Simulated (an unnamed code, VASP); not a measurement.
# BiSb in two plane-wave programs

Wanted: the spread between two codes on one cell, functional and k mesh. The cell is generated by rule, not measured, and may not be a known phase. The cell is taken from a series of runs on this material, whose earlier steps may have relaxed, scaled, displaced or heated it; both programs get it as it stands.

Program: the unnamed code. Level of theory: plane waves, with VASP 6.6.1 beside it; PBEsol. Results are calculated unless marked as measured.

The structure was built from a prototype and need not be the compound's stable phase.

## 1. The starting structure

Symmetry: Pnma, No. 62, orthorhombic system. Conventional cell: a = 8.890 Å, b = 4.444 Å, c = 6.315 Å, α = 90.00°, β = 90.00°, γ = 90.00°. Nearest to Sb lie 6 Bi at 3.11 to 3.21 Å. Bi has 6 Sb at 3.11 to 3.21 Å nearest. Farther neighbours are not listed.

Coordinates:

```
Sb Bi
1.0
     8.89043    0.00000    0.00000
     0.00000    4.44370    0.00000
     0.00000    0.00000    6.31499
Sb Bi
4 4
Direct
  0.87495 0.75000 0.74547
  0.12505 0.25000 0.25453
  0.37495 0.75000 0.75453
  0.62505 0.25000 0.24547
  0.37412 0.75000 0.24622
  0.12588 0.25000 0.74622
  0.62588 0.25000 0.75378
  0.87412 0.75000 0.25378
```

## 2. VASP: relaxation of cell and atoms, PBEsol

The relaxed volume is the usual yardstick between codes: in a stiff, nearly cubic crystal its relative difference is about their pressure difference at one cell divided by the bulk modulus.

Lines of VASP's logs that name or quote its potential files are left out.

Contents of INCAR:

```
SYSTEM = BiSb
PREC = Accurate
ENCUT = 500
EDIFF = 1E-07
NELM = 120
ISMEAR = 1
SIGMA = 0.15
LREAL = .FALSE.
ALGO = Normal
GGA = PS
NBANDS = 49
LORBIT = 11
LWAVE = .FALSE.
LCHARG = .FALSE.
ISIF = 3
IBRION = 2
NSW = 80
EDIFFG = -0.005
LASPH = .TRUE.
GGA_COMPAT = .FALSE.
NELMIN = 4
KPAR = 2
```

Contents of POSCAR:

```
BiSb
1.0
    8.8904270000      0.0000000000      0.0000000000
    0.0000000000      4.4437000000      0.0000000000
    0.0000000000      0.0000000000      6.3149850000
Sb Bi
4 4
Direct
    0.8749513381      0.7500000000      0.7454712877
    0.1250486619      0.2500000000      0.2545287123
    0.3749512819      0.7500000000      0.7545286331
    0.6250486057      0.2500000000      0.2454712086
    0.3741162264      0.7500000000      0.2462224376
    0.1258837174      0.2500000000      0.7462223584
    0.6258837736      0.2500000000      0.7537775624
    0.8741161701      0.7500000000      0.2537776416
```

Contents of KPOINTS:

```
Automatic mesh
0
Gamma
4 8 6
0 0 0
```

The projector-augmented-wave data sets are Sb and Bi_d (PBE family, release 64).

Started as:

```sh
$ mpirun -np 2 vasp_std
```

Numbers of over 12 decimals in the logs are rounded to 6 here.

What it wrote:

```text
[banner, memory and clock lines left out]
running    2 mpi-ranks, on    1 nodes
 distrk:  each k-point on    1 cores,    2 groups
 distr:  one band on    1 cores,    1 groups

 POSCAR found type information on POSCAR SbBi
 POSCAR found :  2 types and       8 ions
|                                                                             |
|               ----> ADVICE to this user running VASP <----                  |
|                                                                             |
|     You enforced a specific xc type in the INCAR file but a different       |
|     [... a line on the potential file left out ...]
|     I HOPE YOU KNOW WHAT YOU ARE DOING!                                     |
|                                                                             |

 LDA part: xc-table for (Slater+PW92), standard interpolation
 POSCAR, INCAR and KPOINTS ok, starting setup
 FFT: planning ... GRIDC
 FFT: planning ... GRID_SOFT
 FFT: planning ... GRID
 WAVECAR not read
 entering main loop
       N       E                     dE             d eps       ncg     rms          rms(c)
DAV:   1     0.850926231972E+03    0.85093E+03   -0.35956E+04  5880   0.163E+03
DAV:   2     0.655104179534E+02   -0.78542E+03   -0.76431E+03  6217   0.449E+02
DAV:   3    -0.304399297280E+02   -0.95950E+02   -0.92700E+02  7137   0.176E+02
DAV:   4    -0.351574113650E+02   -0.47175E+01   -0.46433E+01  6749   0.405E+01
DAV:   5    -0.353869249106E+02   -0.22951E+00   -0.22927E+00  7871   0.876E+00    0.399E+00
DAV:   6    -0.352311746170E+02    0.15575E+00   -0.34938E-01  7064   0.330E+00    0.219E+00
DAV:   7    -0.352307412560E+02    0.43336E-03   -0.84995E-02  7293   0.128E+00    0.110E+00
DAV:   8    -0.352298924768E+02    0.84878E-03   -0.90751E-03  7736   0.495E-01    0.205E-01
DAV:   9    -0.352294450204E+02    0.44746E-03   -0.12141E-03  6864   0.156E-01    0.352E-02
DAV:  10    -0.352294558627E+02   -0.10842E-04   -0.20369E-04  7075   0.113E-01    0.130E-02
DAV:  11    -0.352294552144E+02    0.64828E-06   -0.85520E-06  8160   0.204E-02    0.624E-03
DAV:  12    -0.352294527228E+02    0.24916E-05   -0.24174E-06  7002   0.117E-02    0.884E-04
DAV:  13    -0.352294525497E+02    0.17313E-06   -0.12397E-07  3955   0.302E-03    0.409E-04
DAV:  14    -0.352294527417E+02   -0.19202E-06   -0.31725E-08  3821   0.136E-03    0.106E-04
DAV:  15    -0.352294527522E+02   -0.10559E-07   -0.84699E-09  3694   0.743E-04
   1 F= -.35229453E+02 E0= -.35230049E+02  d E =-.352295E+02
[... from here on, the cycles between the ionic steps are left out ...]
   2 F= -.35234697E+02 E0= -.35235368E+02  d E =-.524431E-02
   3 F= -.35234721E+02 E0= -.35235384E+02  d E =-.526803E-02
   4 F= -.35235021E+02 E0= -.35235625E+02  d E =-.300204E-03
   5 F= -.35235303E+02 E0= -.35235725E+02  d E =-.582486E-03
   6 F= -.35235393E+02 E0= -.35235796E+02  d E =-.896104E-04
   7 F= -.35235640E+02 E0= -.35235987E+02  d E =-.336450E-03
   8 F= -.35236043E+02 E0= -.35236277E+02  d E =-.739728E-03
   9 F= -.35236553E+02 E0= -.35236586E+02  d E =-.124932E-02
  10 F= -.35236755E+02 E0= -.35236665E+02  d E =-.145143E-02
  11 F= -.35236788E+02 E0= -.35236683E+02  d E =-.148495E-02
 curvature: -13.07 expect dE=-0.376E-02 dE for cont linesearch -0.411E-07
 trial: gam=-0.19575 g(F)=  0.504E-05 g(S)=  0.283E-03 ort =-0.498E-05 (trialstep = 0.639E+00)
 search vector abs. value=  0.592E-03
 bond charge predicted
       N       E                     dE             d eps       ncg     rms          rms(c)
DAV:   1    -0.352380147133E+02   -0.12266E-02   -0.62575E-02  7376   0.190E+00    0.184E-01
DAV:   2    -0.352371198168E+02    0.89490E-03   -0.33947E-03  7311   0.494E-01    0.826E-02
DAV:   3    -0.352368885352E+02    0.23128E-03   -0.12409E-03  7523   0.299E-01    0.141E-02
DAV:   4    -0.352368883428E+02    0.19234E-06   -0.58924E-05  6669   0.535E-02    0.744E-03
DAV:   5    -0.352368864211E+02    0.19218E-05   -0.68809E-06  9051   0.164E-02    0.382E-03
DAV:   6    -0.352368852860E+02    0.11350E-05   -0.75692E-07  6141   0.575E-03    0.804E-04
DAV:   7    -0.352368851999E+02    0.86124E-07   -0.71019E-08  3384   0.191E-03
  12 F= -.35236885E+02 E0= -.35236809E+02  d E =-.969842E-04
 trial-energy change:   -0.000097  1 .order   -0.000099   -0.000185   -0.000014
 step:   0.6950(harm=  0.6904)  dis= 0.00098  next Energy=   -35.236886 (dE=-0.976E-04)
 reached required accuracy - stopping structural energy minimisation
```

Parts of OUTCAR (step 2):

```text
ion  position               nearest neighbor table
   1  0.875  0.750  0.745-   8 3.11   7 3.14   7 3.14   6 3.15   6 3.15   8 3.21
   2  0.125  0.250  0.255-   6 3.11   5 3.14   5 3.14   8 3.15   8 3.15   6 3.21
   3  0.375  0.750  0.755-   5 3.11   6 3.14   6 3.14   7 3.15   7 3.15   5 3.21
   4  0.625  0.250  0.245-   7 3.11   8 3.14   8 3.14   5 3.15   5 3.15   7 3.21
   5  0.374  0.750  0.246-   3 3.11   2 3.14   2 3.14   4 3.15   4 3.15   3 3.21
   6  0.126  0.250  0.746-   2 3.11   3 3.14   3 3.14   1 3.15   1 3.15   2 3.21
   7  0.626  0.250  0.754-   4 3.11   1 3.14   1 3.14   3 3.15   3 3.15   4 3.21
   8  0.874  0.750  0.254-   1 3.11   4 3.14   4 3.14   2 3.15   2 3.15   1 3.21

  LATTYP: Found a simple orthorhombic cell.
 ALAT       =     4.4437000000
 B/A-ratio  =     1.4211096609
 C/A-ratio  =     2.0006811891

 Subroutine GETGRP returns: Found  8 space group operations
 (whereof  2 operations were pure point group operations)

The static configuration has the point symmetry S_2 .
 The point group associated with its full space group is D_2h.

 Found     60 irreducible k-points:

   k-points           NKPTS =     60   k-points in BZ     NKDIM =     60   number of bands    NBANDS=     49

   dimension x,y,z NGX =    70 NGY =   32 NGZ =   48
   dimension x,y,z NGXF=   140 NGYF=   64 NGZF=   96

   ENCUT  =  500.0 eV  36.75 Ry    6.06 a.u.  16.21  8.10 11.51*2*pi/ulx,y,z

   NELECT =      80.0000    total number of electrons

 k-points in reciprocal lattice and weights: Automatic mesh
   0.00000000  0.00000000  0.00000000       0.005
   0.25000000  0.00000000  0.00000000       0.010
   0.50000000  0.00000000  0.00000000       0.005
   0.00000000  0.12500000  0.00000000       0.010
   0.25000000  0.12500000  0.00000000       0.021
   0.50000000  0.12500000  0.00000000       0.010
   0.00000000  0.25000000  0.00000000       0.010
   0.25000000  0.25000000  0.00000000       0.021
   0.50000000  0.25000000  0.00000000       0.010
[...]
0.25000000  0.50000000  0.50000000       0.010
   0.50000000  0.50000000  0.50000000       0.005

 average (electrostatic) potential at core
       1 -85.3335       2 -85.3335       3 -85.3335       4 -85.3335       5-103.7388
       6-103.7388       7-103.7388       8-103.7388

 E-fermi :   7.0430

 k-point     1 :       0.0000    0.0000    0.0000
  band No.  band energies     occupation
    ...
     36       5.5439      2.00000
     37       5.8310      2.00000
     38       5.8316      2.00000
     39       5.9701      2.00000
     40       5.9708      2.00000
     41       7.8630     -0.00000
     42       7.8648     -0.00000
     43       8.3477     -0.00000
     44       8.3521     -0.00000
     45       9.3843     -0.00000
    ...

 k-point     2 :       0.2500    0.0000    0.0000
  band No.  band energies     occupation
    ...
     37       5.6901      2.00000
     38       5.8425      2.00000
     39       6.8567      2.07083
     40       6.9492      1.86205
     41       7.0151      1.30854
     42       7.4940     -0.00018
     43       9.0659     -0.00000
     44       9.4290     -0.00000
     45       9.5922     -0.00000
     46       9.6079     -0.00000
    ...

 k-point     3 :       0.5000    0.0000    0.0000
  band No.  band energies     occupation
    ...
     36       4.6982      2.00000
     37       6.1397      2.00000
     38       6.1397      2.00000
     39       6.5085      2.00001
     40       6.5085      2.00001
     41       8.3138     -0.00000
     42       8.3138     -0.00000
     43       8.3393     -0.00000
     44       8.3393     -0.00000
     45      10.4055      0.00000
    ...

  Total        0.0005026     -0.0220012      0.0226870      0.0000000      0.0000000      0.0000000
  in kB        0.0032309     -0.1414354      0.1458437      0.0000000      0.0000000      0.0000000
  external PRESSURE =       0.0025464 kB  Pullay stress =       0.0000000 kB

  energy-cutoff  :      500.00
  volume of cell :      249.23
      direct lattice vectors                 reciprocal lattice vectors
     8.911709132  0.000000000  0.000000000     0.112211921  0.000000000  0.000000000
     0.000000000  4.458049599  0.000000000     0.000000000  0.224313341 -0.000000000
     0.000000000  0.000000000  6.273262341     0.000000000 -0.000000000  0.159406692

 POSITION                                       TOTAL-FORCE (eV/Angst)
 -----------------------------------------------------------------------------------
      7.80203      3.34354      4.70168        -0.003547      0.000000      0.001695
      1.10967      1.11451      1.57158         0.003547     -0.000000     -0.001695
      3.34618      3.34354      4.70821        -0.003547     -0.000000     -0.001695
      5.56553      1.11451      1.56505         0.003547      0.000000      0.001695
      3.33778      3.34354      1.56992        -0.000687     -0.000000     -0.000937
      1.11807      1.11451      4.70655         0.000687     -0.000000     -0.000937
      5.57393      1.11451      4.70335         0.000687      0.000000      0.000937
      7.79363      3.34354      1.56671        -0.000687      0.000000      0.000937
 -----------------------------------------------------------------------------------
    total drift:                                0.000343      0.000000      0.000109

  FREE ENERGIE OF THE ION-ELECTRON SYSTEM (eV)
  ---------------------------------------------------
  free  energy   TOTEN  =       -35.2368851999 eV

  energy  without entropy=      -35.2366556971  energy(sigma->0) =      -35.23680870

 reached required accuracy - stopping structural energy minimisation

 total charge
# of ion       s       p       d       tot
------------------------------------------
    1        1.199   1.180   0.027   2.405
    2        1.199   1.180   0.027   2.405
    3        1.199   1.180   0.027   2.405
    4        1.199   1.180   0.027   2.405
    5        1.546   1.275   9.933  12.755
    6        1.546   1.275   9.933  12.755
    7        1.546   1.275   9.933  12.755
    8        1.546   1.275   9.933  12.755
--------------------------------------------------
tot         10.981   9.819  39.841  60.640

[... 3 further parts left out ...]
```

(Part 1 of 2 ends here.)

[Lines on the potential files, build, host, timing and source positions are cut from VASP's logs without a mark.]

[Logs are printed without paths, hosts, clocks, repeated set-up lines and the standing remarks that a program may print on its own settings, such as how far it seeks lower states.]

[Hosts, paths, dates, database ids (printed as entryN), source tags and the programs' standing remarks are cut or masked in the printed files.]

[VASP runs that did not converge can be left out without a line of their own.]
